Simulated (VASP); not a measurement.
Computed with PBE GGA, VASP's PBE PAW potentials (set 64) (plane waves; VASP 6.6.1).

VASP input:

### INCAR
```
LCHARG  =  .FALSE.
PREC  =  Accurate
NELM  =  100   # most electronic steps
ISIF  =  2
SIGMA  =  0.01   # width (eV)
LREAL  =  .FALSE.
EDIFF  =  1E-6
GGA  =  PE   # PBE
ISMEAR  =  0
SYSTEM  =  KF
ALGO  =  Normal
LASPH  =  .TRUE.
LWAVE  =  .FALSE.
ENCUT  =  400
```

File KPOINTS:
```
Automatic mesh
0
Gamma
6 6 6
```

POSCAR:
```
KF
1
    0.0000000000     2.6244200000     2.6244200000
    2.6244200000     0.0000000000     2.6244200000
    2.6244200000     2.6244200000     0.0000000000
K F
1 1
Direct
  0.0000000000   0.0000000000   0.0000000000
  0.5000000000   0.5000000000   0.5000000000
```

POTCAR, in this order: K_sv F (PBE.64 set). Program: vasp_std.

At this cut-off the stress carries a Pulay error, which pulls relaxed volumes low.

Task: What does the run give for the energy per atom (σ→0), pressure, band gap (on the k-mesh)?

Result: 
```json
{
  "energy per atom (σ→0)": "-4.138 eV/atom",
  "band gap (on the k-mesh)": "6.48 eV",
  "pressure": "-1.29 GPa"
}
```

File OSZICAR:
```
...
DAV:   7    -0.827776755881E+01    0.27002E-01   -0.11501E-01   512   0.297E+00    0.254E+00
DAV:   8    -0.827331113015E+01    0.44564E-02   -0.51904E-02   416   0.263E+00    0.202E-01
DAV:   9    -0.827468482096E+01   -0.13737E-02   -0.69143E-03   520   0.668E-01    0.123E-01
DAV:  10    -0.827527258380E+01   -0.58776E-03   -0.11031E-03   424   0.334E-01    0.569E-02
DAV:  11    -0.827535216217E+01   -0.79578E-04   -0.39887E-04   428   0.163E-01    0.188E-02
DAV:  12    -0.827534494471E+01    0.72175E-05   -0.58874E-05   484   0.653E-02    0.674E-03
DAV:  13    -0.827534432343E+01    0.62128E-06   -0.49119E-06   424   0.220E-02
   1 F= -.82753443E+01 E0= -.82753443E+01  d E =-.592496E-13
```

The structure comes from a computed database's KF entry; how it stands against other phases isn't given here. The cell was scaled, not relaxed at this level. It is smaller than PBE's equilibrium cell, so the negative sign of the pressure comes from the Pulay error and doesn't mean that the crystal is stretched.
